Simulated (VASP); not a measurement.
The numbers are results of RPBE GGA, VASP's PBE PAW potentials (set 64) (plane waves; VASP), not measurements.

VASP input:

**KPOINTS**
```
k-points along high-symmetry lines
10
Line-mode
Reciprocal
  0.000000   0.000000   0.000000 ! GAMMA
  0.500000  -0.000000   0.000000 ! M

  0.500000  -0.000000   0.000000 ! M
  0.333333   0.333333   0.000000 ! K

  0.333333   0.333333   0.000000 ! K
  0.000000   0.000000   0.000000 ! GAMMA

  0.000000   0.000000   0.000000 ! GAMMA
  0.000000   0.000000   0.500000 ! A

  0.000000   0.000000   0.500000 ! A
  0.500000  -0.000000   0.500000 ! L

  0.500000  -0.000000   0.500000 ! L
  0.333333   0.333333   0.500000 ! H

  0.333333   0.333333   0.500000 ! H
  0.000000   0.000000   0.500000 ! A

  0.500000  -0.000000   0.500000 ! L
  0.500000  -0.000000   0.000000 ! M

  0.333333   0.333333   0.500000 ! H
  0.333333   0.333333   0.000000 ! K
```

POSCAR:
```
PbI2
1.0
  2.3954746877  -4.1490840491   0.0000000000
  2.3954746877   4.1490840491   0.0000000000
  0.0000000000   0.0000000000   8.7146933951
Pb I
1 2
Direct
  0.0000000000   0.0000000000   0.0000000000
  0.3333330000   0.6666670000   0.2127638955
  0.6666670000   0.3333330000   0.7872361045
```

**INCAR**
```
! general
SYSTEM  = PbI2
PREC    = Accurate
ENCUT   = 520   ! plane-wave cut-off (eV)
LREAL   = .False.
LASPH   = .True.   ! aspherical one-centre terms
ICHARG  = 11

! electronic loop
EDIFF   = 1E-7
NELM    = 100   ! most electronic steps
ALGO    = Normal   ! blocked Davidson
LMAXMIX = 4

! smearing
ISMEAR  = 0   ! Gaussian
SIGMA   = 0.05   ! width (eV)

! functional
GGA     = RP

! output
LWAVE   = .False.
LCHARG  = .False.
LORBIT  = 11   ! lm-projected
```

POTCAR, in this order: Pb_d I (PBE.64 set). Program: vasp_std. Read from the step before: CHGCAR.

What VASP printed:

### OUTCAR
```
 ion  position               nearest neighbor table
   1  0.000  0.000  0.000-   2 3.33   3 3.33   3 3.33   2 3.33   3 3.33   2 3.33
   2  0.333  0.667  0.213-   1 3.33   1 3.33   1 3.33
   3  0.667  0.333  0.787-   1 3.33   1 3.33   1 3.33
  LATTYP: Found a hexagonal cell.
 ALAT       =     4.7909495328
 C/A-ratio  =     1.8189908567
 Subroutine PRICEL returns:
 Original cell was already a primitive cell.
 Subroutine GETGRP returns: Found 12 space group operations
The static configuration has the point symmetry D_3d.
The dynamic configuration has the point symmetry D_3d.
 Subroutine INISYM returns: Found 12 space group operations
   k-points           NKPTS =     90   k-points in BZ     NKDIM =     90   number of bands    NBANDS=     18
   number of dos      NEDOS =    301   number of ions     NIONS =      3
   total plane-waves  NPLWV =  90720
   dimension x,y,z NGX =    36 NGY =   36 NGZ =   70
   dimension x,y,z NGXF=    72 NGYF=   72 NGZF=  140
   ions per type =               1   2
   PREC   = accura    normal or accurate (medium, high low for compatibility)
   ISTART =      0    job   : 0-new  1-cont  2-samecut
   ICHARG =     11    charge: 1-file 2-atom 10-const
   ISPIN  =      1    spin polarized calculation?
   LNONCOLLINEAR =      F non collinear calculations
   LSORBIT =      F    spin-orbit coupling
...
```

File OSZICAR:
```
       N       E                     dE             d eps       ncg     rms          rms(c)
DAV:   1     0.230285940620E+03    0.23029E+03   -0.11358E+04  3240   0.128E+03
DAV:   2     0.129894891280E+02   -0.21730E+03   -0.21320E+03  3992   0.308E+02
DAV:   3    -0.693769945284E+01   -0.19927E+02   -0.19599E+02  4154   0.104E+02
DAV:   4    -0.763024878872E+01   -0.69255E+00   -0.69183E+00  4286   0.263E+01
DAV:   5    -0.764248507818E+01   -0.12236E-01   -0.12235E-01  4100   0.285E+00
DAV:   6    -0.764291376338E+01   -0.42869E-03   -0.42867E-03  4454   0.498E-01
DAV:   7    -0.764292128209E+01   -0.75187E-05   -0.75187E-05  4172   0.594E-02
DAV:   8    -0.764292143943E+01   -0.15734E-06   -0.15732E-06  4418   0.937E-03
DAV:   9    -0.764292144106E+01   -0.16307E-08   -0.16395E-08  2836   0.981E-04
   1 F= -.76429214E+01 E0= -.76429214E+01  d E =-.179649E-11
```

File OUTCAR:
```
 val. band max:       -0.0761125628   @ k =   0.1111   0.1111   0.5000

 cond. band min:       2.4945409338   @ k =   0.0000   0.0000   0.5000



 k-point     1 :       0.0000    0.0000    0.0000
  band No.  band energies     occupation
      1     -16.0642      2.00000
      2     -16.0575      2.00000
      3     -16.0575      2.00000
      4     -16.0521      2.00000
      5     -16.0521      2.00000
      6     -11.3833      2.00000
      7     -10.9519      2.00000
      8      -6.4992      2.00000
      9      -0.7267      2.00000
     10      -0.7267      2.00000
     11      -0.6208      2.00000
     12      -0.5279      2.00000
     13      -0.5279      2.00000
     14      -0.5113      2.00000
     15       2.5561      0.00000
     16       3.3908      0.00000
     17       3.3908      0.00000
     18       5.7563      0.00000

 k-point     2 :       0.0556    0.0000    0.0000
  band No.  band energies     occupation
      1     -16.0640      2.00000
      2     -16.0582      2.00000
      3     -16.0575      2.00000
      4     -16.0522      2.00000
      5     -16.0519      2.00000
      6     -11.3733      2.00000
      7     -10.9472      2.00000
      8      -6.5117      2.00000
      9      -0.8982      2.00000
     10      -0.7718      2.00000
     11      -0.6347      2.00000
     12      -0.5717      2.00000
     13      -0.5092      2.00000
     14      -0.3704      2.00000
     15       2.6343      0.00000
     16       3.3635      0.00000
     17       3.4179      0.00000
     18       5.8502      0.00000

 k-point     3 :       0.1111    0.0000    0.0000
  band No.  band energies     occupation
      1     -16.0635      2.00000
      2     -16.0600      2.00000
      3     -16.0575      2.00000
      4     -16.0523      2.00000
      5     -16.0510      2.00000
      6     -11.3436      2.00000
      7     -10.9338      2.00000
      8      -6.5488      2.00000
      9      -1.1530      2.00000
     10      -0.8727      2.00000
...
```

The density is held fixed in this step, so its total energy and stress have no physical meaning. Without a dispersion term in the relaxation, distances and binding between the weakly bound layers, chains or molecules are unreliable, and so is what depends on them. Unless said otherwise, spin-orbit coupling is left out, though it shifts the bands of the heavy elements here.

The compound is PbI2 in the 1T layered structure. It was relaxed first, which changed the volume by +38 %.
